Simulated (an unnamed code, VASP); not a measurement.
# PbO in two plane-wave programs

Aim: how closely do two programs agree when they are given the same cell, functional and k mesh? The cell is generated by rule, not measured, and may not be a known phase. The cell is taken from a series of runs on this material, whose earlier steps may have relaxed, scaled, displaced or heated it; both programs get it as it stands.

Main program and level: unnamed code; plane waves, with VASP 6.6.1 beside it; PBEsol.

The structure was built from a prototype and need not be the compound's stable phase.

## (1) The structure

Symmetry: F-43m, No. 216, cubic system. Conventional cell: a = 5.572 Å, b = 5.572 Å, c = 5.572 Å, α = 90.00°, β = 90.00°, γ = 90.00°. Pb has 4 O at 2.41 Å nearest. Nearest to O lie 4 Pb at 2.41 Å. Farther neighbours and most contacts between anions are not listed.

As a file:

```cif
data_structure
_symmetry_space_group_name_H-M 'P 1'
_symmetry_Int_Tables_number 1
_cell_length_a 3.9403
_cell_length_b 3.9403
_cell_length_c 3.9403
_cell_angle_alpha 60.000
_cell_angle_beta 60.000
_cell_angle_gamma 60.000
_cell_volume 43.26
loop_
_atom_site_label
_atom_site_type_symbol
_atom_site_fract_x
_atom_site_fract_y
_atom_site_fract_z
_atom_site_occupancy
Pb1 Pb 0.00000 0.00000 0.00000 1
O2 O 0.25000 0.25000 0.25000 1
```

## (2) the unnamed code: zone-centre phonons, PBEsol

The unnamed code runs on its default PAW (the set named soft_2) files.

Second derivatives magnify differences that forces hide, and they need a tight electronic threshold.

input.yaml reads:

```yaml
crystal:
  lattice:
    - [0.0, 2.7862023436, 2.7862023436]
    - [2.7862023436, 0.0, 2.7862023436]
    - [2.7862023436, 2.7862023436, 0.0]
  atoms:
    - { symbol: Pb, position: [0.0, 0.0, 0.0] }
    - { symbol: O, position: [0.25, 0.25, 0.25] }
kpoints:
  mp_grid: { grid: [12, 12, 12] }
hamiltonian:
  xc: pbesol
scf:
  occupations: { method: fixed }
output:
  eigenvalues: true
phonons:
  method: dfpt
  dielectric: true
  rigid_motions: translations
```

Command:

```
$ dft run input.yaml --threads 4 --pin off --max-ram 7168MiB --backend cpu --events-out ev --progress --plain --runs-dir out
```

Numbers of over 12 decimals in the logs are rounded to 6 here.

Output:

```text
Engine: dft, x86_64-unknown-linux-gnu
Pseudopotentials: kind: paw
Pseudopotential: Pb, paw, valence charge 14, recommended cutoff 420 eV (normal), Pb.paw
Pseudopotential: O, paw, valence charge 6, recommended cutoff 420 eV (normal), O.paw
Functional definition: PBEsol
  exchange = pbesol_x
  correlation = pbesol_c
Crystal: 2 atoms, lattice volume = 43.258 Å³
Basis set: ecut = 420 eV, 869 PW (Γ), exchange–correlation on 54×54×54 points (8 copies of the dense FFT grid, shifted against one another)
Bands: 14, of which v1, the nominal top of the filled ones, is band 10 counted from 1 (9 counted from 0)
Symmetry: 24 space group operations
k-points: 280 of 1728 (irreducible under 4 space group operations, time reversal used)
Non-local potential: Pb, projectors of the file, l = 0: 2, l = 1: 2, l = 2: 2, l = 3: 2
Non-local potential: O, projectors of the file, l = 0: 2, l = 1: 2, l = 2: 1
PAW form: soft (Blöchl's): semilocal exchange-correlation on the pseudo side does not see the compensation charge
PAW frozen core: Pb, regenerated for the run's functional, and the local potential with it (the file was generated under x = pbe(κ = 0.804, μ = 0.219515), c = pbe(β = 0.066725))
PAW frozen core: O, regenerated for the run's functional, and the local potential with it (the file was generated under x = pbe(κ = 0.804, μ = 0.219515), c = pbe(β = 0.066725))
PAW one-centre angular grid: Pb, 590 points (default); XC on 64 Gauss nodes
PAW one-centre angular grid: O, 110 points (default); XC on 64 Gauss nodes
Initial density: superposition of atomic densities (neutral atoms: chi_scale 0, normalization atom), corrected by the library's trained network
Initial wavefunctions: pseudopotential atomic-orbital guess
Functional: x = pbesol(κ = 0.804, μ = 0.123457), c = pbesol(β = 0.046)
SCF iter   1: F=—  HF=-12315.002832 eV  |F-HF|=—  |Δ(HF+E_count)|=         —  Δρ=1.96e-2  dr2=1.73e-1  ethr=1.77e-3  ⟨swp⟩=4.3  Hψ=17929  notcnv=0  defer=429
preconditioner: auto → none  [insulator: Δε(μ)=0.054 eV  Ē_g=16.554 eV  n_scr=14 (ndim 8)  ℏωp=25.2 eV  f_vac=0.078  ε∞_Penn≈3.3]
SCF iter   2: F=—  HF=-12315.028198 eV  |F-HF|=—  |Δ(HF+E_count)|=   2.54e-2  Δρ=2.58e-2  dr2=2.83e-1  ethr=8.66e-4  ⟨swp⟩=2.4  Hψ=9729  notcnv=0  defer=464
SCF iter   3: F=—  HF=-12314.972971 eV  |F-HF|=—  |Δ(HF+E_count)|=   5.52e-2  Δρ=5.99e-3  dr2=1.48e-2  ethr=8.66e-4  ⟨swp⟩=2.0  Hψ=5185  notcnv=0  defer=507
SCF iter   4: F=—  HF=-12314.970358 eV  |F-HF|=—  |Δ(HF+E_count)|=   2.61e-3  Δρ=6.87e-4  dr2=2.81e-4  ethr=7.42e-5  ⟨swp⟩=2.3  Hψ=7307  notcnv=0  defer=535
SCF iter   5: F=—  HF=-12314.970322 eV  |F-HF|=—  |Δ(HF+E_count)|=   3.61e-5  Δρ=1.10e-4  dr2=4.68e-6  ethr=1.41e-6  ⟨swp⟩=2.1  Hψ=4878  notcnv=0  defer=525
SCF iter   6: F=—  HF=-12314.970326 eV  |F-HF|=—  |Δ(HF+E_count)|=   3.37e-6  Δρ=1.18e-5  dr2=6.37e-8  ethr=2.34e-8  ⟨swp⟩=2.0  Hψ=5061  notcnv=0  defer=254
SCF iter   7: F=—  HF=-12314.970326 eV  |F-HF|=—  |Δ(HF+E_count)|=   8.60e-7  Δρ=2.35e-6  dr2=1.84e-9  ethr=3.19e-10  ⟨swp⟩=2.0  Hψ=5104  notcnv=0  defer=133
SCF iter   8: F=-12314.970326 eV  HF=-12314.970326 eV  |F-HF|=1.82e-12  |Δ(HF+E_count)|=   1.81e-9  Δρ=2.04e-7  dr2=1.20e-11  ethr=1.00e-12  ⟨swp⟩=8.7  Hψ=25508  notcnv=0
SCF 1 converged in 8 iterations: F = -12314.970326 eV  dr2 = 1.20e-11
  greatest PAW one-centre occupation: 0.981 electrons in one spin orbital (limit 2), on the Pb atom at site 0 (counted from 0), in its partial waves of l = 2
NSCF: frozen V_eff on 280 k-points
NSCF: frozen V_eff on 8 k-points
DFPT response loops at Γ: preconditioner auto → none (the input reference at scf.mixing.eps_inf says where Resta's filter doesn't serve); β = 0.50; Broyden in place of MSR1
── the response to a field inside a basis, on 12×12×12 k-points: an SCF that follows is theirs, and a resumed run solves both again ──
Bands: 11, of which v1, the nominal top of the filled ones, is band 10 counted from 1 (9 counted from 0)
k-points: 182 of 1728 (irreducible under 6 space group operations, time reversal used)
Initial density: handed on by an earlier stage of this run
Initial wavefunctions: pseudopotential atomic-orbital guess (no wavefunctions were taken with the density)
Eigensolver: Dense (182 Hₖ)
SCF iter   1: F=—  HF=-12314.971328 eV  |F-HF|=—  |Δ(HF+E_count)|=         —  Δρ=3.76e-4  dr2=1.04e-5  ethr=1.00e-1
preconditioner: auto → none  [insulator: Δε(μ)=0.410 eV  Ē_g=13.642 eV  n_scr=14 (ndim 8)  ℏωp=25.2 eV  f_vac=0.052  ε∞_Penn≈4.4]
SCF iter   2: F=—  HF=-12314.971332 eV  |F-HF|=—  |Δ(HF+E_count)|=   3.96e-6  Δρ=2.00e-4  dr2=1.09e-5  ethr=5.21e-8
SCF iter   3: F=—  HF=-12314.971333 eV  |F-HF|=—  |Δ(HF+E_count)|=   4.13e-7  Δρ=1.54e-4  dr2=5.25e-6  ethr=5.21e-8
SCF iter   4: F=-12314.971332 eV  HF=-12314.971332 eV  |F-HF|=1.04e-8  |Δ(HF+E_count)|=   3.65e-7  Δρ=1.35e-5  dr2=2.74e-8  ethr=2.63e-8
SCF 1 converged in 4 iterations: F = -12314.971332 eV  dr2 = 2.74e-8
DFPT response loops at Γ: mixed as the last ones told, above
SCF converged after 8 iterations
Free energy (F): -12314.970326 eV
Harris-Foulkes:  -12314.970326 eV  (|F-HF|=1.82e-12)
Internal energy: -12314.970326 eV  (E = F + TS)
E sigma→0 (E₀):  -12314.970326 eV
Fermi energy:    7.819107 eV
--- Per-component energies (eV) ---
  E_band       = -71.788718
  E_kinetic    = 460.802702
  E_local      = -1521.186339  (includes V_loc(G=0)·N_el)
  E_nonlocal   = 400.514346
  E_hartree    = 590.448687
  E_xc         = -292.049946
  E_vxc        = -226.235742  (∫ρ·V_xc dr)
  E_paw        = -10405.190311  (= ΣΔE_a)
  E_vpaw       = -366.583296  (= ΣTr[D̂ρ^β])
  E_aug_tail   = 0.002373  (compensation charges beyond the density's cutoff)
  E_ewald      = -1548.409244
  E_core_change = 0.097405  (= ΣΔE_core)
  E_smearing   = -0.000000  (= −TS)
  E_closure    = 0.000000  (closes the sum)
  Σ components = -12314.970326   (vs F -12314.970326, Δ=0.00e0)
--- Band table (eV; the first three rows and the last of 280) ---
  k-point 0: bands = [... 6 lower, 0.9497, 5.4513, 5.4513, 5.4513, 13.0827, 13.0827, 13.0827, 15.8865]
  k-point 1: bands = [... 6 lower, 0.8864, 5.4164, 5.4164, 5.4817, 12.4547, 13.1175, 13.1175, 16.5848]
  k-point 2: bands = [... 6 lower, 0.7066, 5.3234, 5.3234, 5.5492, 11.4758, 13.1969, 13.1969, 17.2516]
  k-point 279: bands = [... 6 lower, -0.0836, 3.7933, 3.8725, 7.8191, 10.1453, 11.0766, 12.9365, 16.5007]
--- Phonons (Γ-DFPT): 2 representative perturbations + reference, on 280 of 1728 k-points (Σ response iterations 8) ---
  k mesh reduced under 4 symmetry operations, with k and −k counted as one. Each operation leaves every solved perturbation unchanged. A smaller set is not considered because the run solves the response to a homogeneous field
  ASR residual: 3.117e-5 → 0.000e0 eV/Å²; symmetrization residual: 5.234e-7 eV/Å²
  ASR residual per site (eV/Å²): 3.12e-5 2.51e-5
  Γ frequencies (cm⁻¹): 0.00 0.00 0.00 252.39 252.39 252.39
  ε∞ (high-frequency dielectric tensor):
        8.717338    -0.000000    -0.000000
       -0.000000     8.717338    -0.000000
       -0.000000    -0.000000     8.717338
  ε⁰ (static dielectric tensor: ions relaxed, cell fixed):
       14.148434     0.000000     0.000000
        0.000000    14.148434    -0.000000
        0.000000    -0.000000    14.148434
  ε⁰ − ε∞ (ionic part):
        5.431095     0.000000     0.000000
        0.000000     5.431095    -0.000000
        0.000000    -0.000000     5.431095
  softest optical mode at Γ: 252.39 cm⁻¹; the repairs (sum rule, projections) moved no ω² at Γ by more than (0.69 cm⁻¹)²
  Born effective charges Z* (e; rows j = field, columns β = displacement):
    site 0:
         2.12533    0.00000   -0.00000
        -0.00000    2.12533   -0.00000
         0.00000   -0.00000    2.12533
    site 1:
        -2.12533   -0.00000    0.00000
         0.00000   -2.12533    0.00000
        -0.00000    0.00000   -2.12533
  Z* charge neutrality: 1.169e-3 e pre-enforcement
  solved inside a basis spanned on kpoints, on 12×12×12 k-points, its susceptibility summed on 16×16×16: ε∞ is read to err by 3.0e-2, Z* by 1.5e-2 e (field_mesh: kpoints solves on kpoints); Z* is corrected for what the basis lacks
  optical modes at Γ without the LO–TO term, one row a degenerate level:
      ω (cm⁻¹)  modes    IR ((D/Å)²/amu)
        252.39      3            21.0496
  optical modes at Γ + LO–TO along q̂ = [1.0000, 0.0000, 0.0000]:
      ω (cm⁻¹)  modes    IR ((D/Å)²/amu)
        252.39      2            14.0331
        321.53      1             7.0165
  optical modes at Γ + LO–TO along q̂ = [0.0000, 1.0000, 0.0000]:
      ω (cm⁻¹)  modes    IR ((D/Å)²/amu)
        252.39      2            14.0331
        321.53      1             7.0165
  optical modes at Γ + LO–TO along q̂ = [0.0000, 0.0000, 1.0000]:
      ω (cm⁻¹)  modes    IR ((D/Å)²/amu)
        252.39      2            14.0331
        321.53      1             7.0165
```

Wall time 19 s (4 threads of Intel Xeon 6975P-C (Granite Rapids), shared host); peak memory 0.97 GiB.

(Continued in part 2 of 2.)

[Lines on the potential files, build, host, timing and source positions are cut from VASP's logs without a mark.]

[Logs are printed without paths, hosts, clocks, repeated set-up lines and the standing remarks that a program may print on its own settings, such as how far it seeks lower states.]

[Hosts, paths, dates, database ids (printed as entryN), source tags and the programs' standing remarks are cut or masked in the printed files.]

[VASP runs that did not converge can be left out without a line of their own.]
